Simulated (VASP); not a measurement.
Level of theory: r2SCAN meta-GGA, VASP's PBE PAW potentials (set 64) (plane waves; VASP).

Input for VASP

**INCAR**
```
ALGO = Normal
EDIFF = 1E-7
ENCUT = 480
ISIF = 2
ISMEAR = 0
LASPH = .TRUE.
LCHARG = .FALSE.
LMAXMIX = 4
LMIXTAU = .TRUE.
LREAL = .FALSE.
LWAVE = .FALSE.
METAGGA = R2SCAN
NELM = 100
PREC = Accurate
SIGMA = 0.05
SYSTEM = AgCl
```

File POSCAR:
```
AgCl
3.9139650
  0.0000000000   0.7071068421   0.7071068421
  0.7071068421   0.0000000000   0.7071068421
  0.7071068421   0.7071068421   0.0000000000
Ag Cl
1 1
direct
 -0.0361325009   0.9638674991   0.0361325009
  0.5000000000   0.5000000000   0.5000000000
```

File KPOINTS:
```
Automatic mesh
0
Gamma
8 8 8
0 0 0
```

POTCAR, in this order: Ag Cl (PBE.64 set). Program: vasp_std.

The run wrote:

### OSZICAR
```
       N       E                     dE             d eps       ncg     rms          rms(c)
DAV:   1     0.731176501350E+02    0.73118E+02   -0.85518E+03  1550   0.120E+03
DAV:   2    -0.295162536449E+02   -0.10263E+03   -0.96312E+02  1834   0.251E+02
DAV:   3    -0.336499459433E+02   -0.41337E+01   -0.41210E+01  1764   0.548E+01
DAV:   4    -0.336839835778E+02   -0.34038E-01   -0.34034E-01  1749   0.550E+00
DAV:   5    -0.336845085589E+02   -0.52498E-03   -0.52498E-03  1814   0.685E-01    0.702E+00
DAV:   6    -0.285548800863E+02    0.51296E+01   -0.46001E+00  1534   0.261E+01    0.697E+00
DAV:   7    -0.286215921528E+02   -0.66712E-01   -0.24165E-01  1559   0.655E+00    0.419E+00
DAV:   8    -0.285569303685E+02    0.64662E-01   -0.23078E-01  1544   0.525E+00    0.120E+00
DAV:   9    -0.285973266580E+02   -0.40396E-01   -0.55245E-02  1559   0.267E+00    0.426E-01
DAV:  10    -0.286108953341E+02   -0.13569E-01   -0.86679E-03  1549   0.127E+00    0.221E-01
DAV:  11    -0.286113351992E+02   -0.43987E-03   -0.50423E-03  1664   0.660E-01    0.124E-01
DAV:  12    -0.286116866587E+02   -0.35146E-03   -0.99225E-04  1569   0.330E-01    0.698E-02
DAV:  13    -0.286117854054E+02   -0.98747E-04   -0.44100E-04  1594   0.310E-01    0.408E-02
DAV:  14    -0.286118690789E+02   -0.83673E-04   -0.35229E-05  1629   0.577E-02    0.395E-02
DAV:  15    -0.286118752795E+02   -0.62005E-05   -0.50278E-05  1574   0.951E-02    0.650E-03
DAV:  16    -0.286118760084E+02   -0.72890E-06   -0.34763E-06  1604   0.206E-02    0.174E-03
DAV:  17    -0.286118764954E+02   -0.48700E-06   -0.35300E-07  1669   0.721E-03    0.202E-03
DAV:  18    -0.286118764301E+02    0.65251E-07   -0.14666E-08   822   0.195E-03
   1 F= -.28611876E+02 E0= -.28611876E+02  d E =-.746935E-13
```

File OUTCAR:
```
------------------------ aborting loop because EDIFF is reached ----------------------------------------
  FORCE on cell =-STRESS in cart. coord.  units (eV):
  Direction    XX          YY          ZZ          XY          YZ          ZX
  --------------------------------------------------------------------------------------
  Total        0.0490285      0.0490285      0.6212099      0.0000000      0.0000000      0.0000000
  in kB        1.8527788      1.8527788     23.4754015      0.0000000      0.0000000      0.0000000
  external PRESSURE =       9.0603197 kB  Pullay stress =       0.0000000 kB
  volume of cell :       42.40
      direct lattice vectors                 reciprocal lattice vectors
     0.000000000  2.767591431  2.767591431    -0.180662505  0.180662505  0.180662505
     2.767591431  0.000000000  2.767591431     0.180662505 -0.180662505  0.180662505
     2.767591431  2.767591431  0.000000000     0.180662505  0.180662505 -0.180662505
 POSITION                                       TOTAL-FORCE (eV/Angst)
 -----------------------------------------------------------------------------------
      2.76759      2.76759      5.33518         0.000000      0.000000      0.344171
      2.76759      2.76759      2.76759         0.000000      0.000000     -0.344171
 -----------------------------------------------------------------------------------
    total drift:                                0.000000      0.000000     -0.000443
  FREE ENERGIE OF THE ION-ELECTRON SYSTEM (eV)
  ---------------------------------------------------
  free  energy   TOTEN  =       -28.6118764301 eV

  energy  without entropy=      -28.6118764301  energy(sigma->0) =      -28.61187643
```
(Selected blocks of OUTCAR.)

The compound is AgCl in the rock salt structure. This cell was strained or had an atom moved on purpose.
